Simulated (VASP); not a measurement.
OSZICAR of a VASP run on MoSe₂ (2H layered):

OSZICAR:
```
       N       E                     dE             d eps       ncg     rms          rms(c)
DAV:   1     0.433297367853E+03    0.43330E+03   -0.28934E+04  1408   0.156E+03
DAV:   2    -0.164562232694E+02   -0.44975E+03   -0.43997E+03  1595   0.374E+02
DAV:   3    -0.414164654564E+02   -0.24960E+02   -0.24776E+02  1596   0.742E+01
DAV:   4    -0.420092502147E+02   -0.59278E+00   -0.59088E+00  1540   0.108E+01
DAV:   5    -0.420225147073E+02   -0.13264E-01   -0.13260E-01  1643   0.148E+00    0.222E+01
DAV:   6    -0.408637605897E+02    0.11588E+01   -0.21735E+01  1365   0.225E+01    0.764E+00
DAV:   7    -0.402071026026E+02    0.65666E+00   -0.13927E+01  1438   0.161E+01    0.610E+00
DAV:   8    -0.398308074268E+02    0.37630E+00   -0.16973E+00  1594   0.641E+00    0.165E+00
DAV:   9    -0.398347684386E+02   -0.39610E-02   -0.19609E-01  1662   0.207E+00    0.968E-01
DAV:  10    -0.398282282265E+02    0.65402E-02   -0.43533E-02  1618   0.111E+00    0.156E-01
DAV:  11    -0.398285471497E+02   -0.31892E-03   -0.14123E-03  1487   0.208E-01    0.580E-02
DAV:  12    -0.398285375411E+02    0.96086E-05   -0.24053E-04  1619   0.869E-02    0.151E-02
DAV:  13    -0.398285530246E+02   -0.15484E-04   -0.63615E-05  1547   0.444E-02    0.129E-02
DAV:  14    -0.398285532484E+02   -0.22379E-06   -0.12195E-05  1647   0.179E-02    0.168E-03
DAV:  15    -0.398285534358E+02   -0.18745E-06   -0.61141E-07  1304   0.384E-03    0.130E-03
DAV:  16    -0.398285534787E+02   -0.42894E-07   -0.76484E-08  1031   0.133E-03
   1 F= -.42566928E+02 E0= -.42566928E+02  d E =-.425669E+02
       N       E                     dE             d eps       ncg     rms          rms(c)
DAV:   1    -0.398963308624E+02   -0.67777E-01   -0.54185E+00  1261   0.115E+01    0.182E+00
DAV:   2    -0.399015687202E+02   -0.52379E-02   -0.29722E-01  1436   0.227E+00    0.714E-01
DAV:   3    -0.398982169619E+02    0.33518E-02   -0.35466E-02  1483   0.978E-01    0.593E-01
DAV:   4    -0.398961988370E+02    0.20181E-02   -0.83621E-03  1588   0.441E-01    0.284E-01
DAV:   5    -0.398961600012E+02    0.38836E-04   -0.11664E-03  1460   0.175E-01    0.684E-02
DAV:   6    -0.398961160335E+02    0.43968E-04   -0.19432E-04  1574   0.760E-02    0.171E-02
DAV:   7    -0.398961182233E+02   -0.21899E-05   -0.15940E-05  1679   0.169E-02    0.585E-03
DAV:   8    -0.398961190496E+02   -0.82628E-06   -0.19221E-06  1623   0.817E-03    0.193E-03
DAV:   9    -0.398961190892E+02   -0.39607E-07   -0.14613E-07  1010   0.218E-03
   2 F= -.42634883E+02 E0= -.42634883E+02  d E =-.679556E-01
       N       E                     dE             d eps       ncg     rms          rms(c)
DAV:   1    -0.398962041839E+02   -0.85134E-04   -0.14638E-02  1282   0.602E-01    0.934E-02
DAV:   2    -0.398962173692E+02   -0.13185E-04   -0.83546E-04  1443   0.120E-01    0.392E-02
DAV:   3    -0.398962109136E+02    0.64556E-05   -0.13194E-04  1484   0.585E-02    0.337E-02
DAV:   4    -0.398962038200E+02    0.70936E-05   -0.27589E-05  1552   0.253E-02    0.159E-02
DAV:   5    -0.398962044502E+02   -0.63021E-06   -0.36430E-06  1521   0.937E-03    0.330E-03
DAV:   6    -0.398962042340E+02    0.21620E-06   -0.57077E-07  1288   0.406E-03    0.109E-03
DAV:   7    -0.398962043180E+02   -0.83994E-07   -0.63672E-08   795   0.134E-03
   3 F= -.42634986E+02 E0= -.42634986E+02  d E =-.680582E-01
       N       E                     dE             d eps       ncg     rms          rms(c)
DAV:   1    -0.400058161464E+02   -0.10961E+00   -0.51355E+00  1240   0.141E+01    0.195E+00
DAV:   2    -0.399444248866E+02    0.61391E-01   -0.39487E-01  1431   0.333E+00    0.104E+00
DAV:   3    -0.399292372187E+02    0.15188E-01   -0.67411E-02  1451   0.137E+00    0.399E-01
DAV:   4    -0.399243845021E+02    0.48527E-02   -0.21092E-02  1501   0.709E-01    0.216E-01
DAV:   5    -0.399240543304E+02    0.33017E-03   -0.22123E-03  1521   0.225E-01    0.430E-02
DAV:   6    -0.399240606702E+02   -0.63397E-05   -0.19476E-04  1491   0.655E-02    0.225E-02
DAV:   7    -0.399240690759E+02   -0.84057E-05   -0.18909E-05  1527   0.224E-02    0.772E-03
DAV:   8    -0.399240694206E+02   -0.34474E-06   -0.31411E-06  1467   0.103E-02    0.198E-03
DAV:   9    -0.399240695843E+02   -0.16371E-06   -0.30218E-07  1277   0.246E-03    0.126E-03
DAV:  10    -0.399240696589E+02   -0.74549E-07   -0.10481E-07   916   0.201E-03
   4 F= -.42662859E+02 E0= -.42662859E+02  d E =-.278735E-01
       N       E                     dE             d eps       ncg     rms          rms(c)
DAV:   1    -0.399373085762E+02   -0.13239E-01   -0.48143E-01  1240   0.432E+00    0.587E-01
DAV:   2    -0.399315086435E+02    0.57999E-02   -0.35958E-02  1416   0.101E+00    0.314E-01
DAV:   3    -0.399301164225E+02    0.13922E-02   -0.59301E-03  1496   0.412E-01    0.120E-01
DAV:   4    -0.399296735871E+02    0.44284E-03   -0.19705E-03  1502   0.216E-01    0.628E-02
DAV:   5    -0.399296466258E+02    0.26961E-04   -0.21582E-04  1559   0.692E-02    0.139E-02
DAV:   6    -0.399296472246E+02   -0.59883E-06   -0.20921E-05  1508   0.220E-02    0.670E-03
DAV:   7    -0.399296482762E+02   -0.10516E-05   -0.17887E-06  1311   0.691E-03    0.242E-03
DAV:   8    -0.399296482562E+02    0.20059E-07   -0.32621E-07  1222   0.346E-03
   5 F= -.42657164E+02 E0= -.42657164E+02  d E =-.221780E-01
       N       E                     dE             d eps       ncg     rms          rms(c)
DAV:   1    -0.399303965391E+02   -0.74826E-03   -0.33379E-01  1240   0.360E+00    0.483E-01
DAV:   2    -0.399263620673E+02    0.40345E-02   -0.24407E-02  1392   0.832E-01    0.256E-01
DAV:   3    -0.399254213579E+02    0.94071E-03   -0.38706E-03  1498   0.337E-01    0.987E-02
DAV:   4    -0.399251200922E+02    0.30127E-03   -0.13513E-03  1502   0.178E-01    0.502E-02
DAV:   5    -0.399251000328E+02    0.20059E-04   -0.15198E-04  1583   0.573E-02    0.122E-02
DAV:   6    -0.399250989399E+02    0.10928E-05   -0.15454E-05  1535   0.191E-02    0.545E-03
DAV:   7    -0.399250991469E+02   -0.20696E-06   -0.11093E-06  1294   0.555E-03    0.188E-03
DAV:   8    -0.399250992004E+02   -0.53508E-07   -0.17925E-07   985   0.252E-03
   6 F= -.42663398E+02 E0= -.42663398E+02  d E =-.284119E-01
       N       E                     dE             d eps       ncg     rms          rms(c)
DAV:   1    -0.399266000672E+02   -0.15009E-02   -0.19650E-02  1240   0.873E-01    0.118E-01
DAV:   2    -0.399263640077E+02    0.23606E-03   -0.14530E-03  1408   0.203E-01    0.628E-02
DAV:   3    -0.399263075388E+02    0.56469E-04   -0.23786E-04  1474   0.827E-02    0.242E-02
DAV:   4    -0.399262901387E+02    0.17400E-04   -0.80194E-05  1494   0.435E-02    0.125E-02
DAV:   5    -0.399262894002E+02    0.73855E-06   -0.87581E-06  1545   0.139E-02    0.284E-03
DAV:   6    -0.399262895485E+02   -0.14838E-06   -0.83714E-07  1341   0.441E-03    0.134E-03
DAV:   7    -0.399262896377E+02   -0.89191E-07   -0.59863E-08   788   0.140E-03
   7 F= -.42663549E+02 E0= -.42663549E+02  d E =-.285634E-01
       N       E                     dE             d eps       ncg     rms          rms(c)
DAV:   1    -0.399259090849E+02    0.38046E-03   -0.25369E-03  1240   0.314E-01    0.423E-02
DAV:   2    -0.399258782762E+02    0.30809E-04   -0.18707E-04  1400   0.728E-02    0.225E-02
DAV:   3    -0.399258711570E+02    0.71192E-05   -0.30052E-05  1467   0.296E-02    0.866E-03
DAV:   4    -0.399258686652E+02    0.24918E-05   -0.10272E-05  1494   0.156E-02    0.444E-03
DAV:   5    -0.399258683718E+02    0.29335E-06   -0.11093E-06  1370   0.495E-03    0.102E-03
DAV:   6    -0.399258683091E+02    0.62670E-07   -0.98166E-08   746   0.179E-03
   8 F= -.42663572E+02 E0= -.42663572E+02  d E =-.285867E-01
       N       E                     dE             d eps       ncg     rms          rms(c)
DAV:   1    -0.399258808339E+02   -0.12462E-04   -0.90221E-05  1247   0.357E-02    0.679E-03
DAV:   2    -0.399258812952E+02   -0.46127E-06   -0.39941E-06  1234   0.771E-03    0.288E-03
DAV:   3    -0.399258814152E+02   -0.12001E-06   -0.47136E-08   739   0.120E-03    0.170E-03
DAV:   4    -0.399258815566E+02   -0.14146E-06   -0.20651E-08   648   0.816E-04    0.362E-04
DAV:   5    -0.399258815421E+02    0.14568E-07   -0.47816E-09   655   0.444E-04
   9 F= -.42663575E+02 E0= -.42663575E+02  d E =-.247144E-05
```

Problem. Which electronic solver shows in the log?

Solution. It is blocked Davidson (ALGO = Normal, or the opening steps of other solvers). The INCAR had ALGO = Normal.

Problem. Can the final energy be trusted as converged?

Solution. Self-consistency was reached. It stopped with EDIFF = 1E-7, NELM = 100, NSW = 30 and EDIFFG = -0.01 after 9 ionic steps (PBE GGA with D4 dispersion, plane waves, VASP's PBE PAW potentials (set 64)).

The compound is MoSe2 in the 2H layered structure. This cell is one point of a volume scan, at 1.06 of the reference volume. Symmetry was kept, so distortions that lower it aren't found.
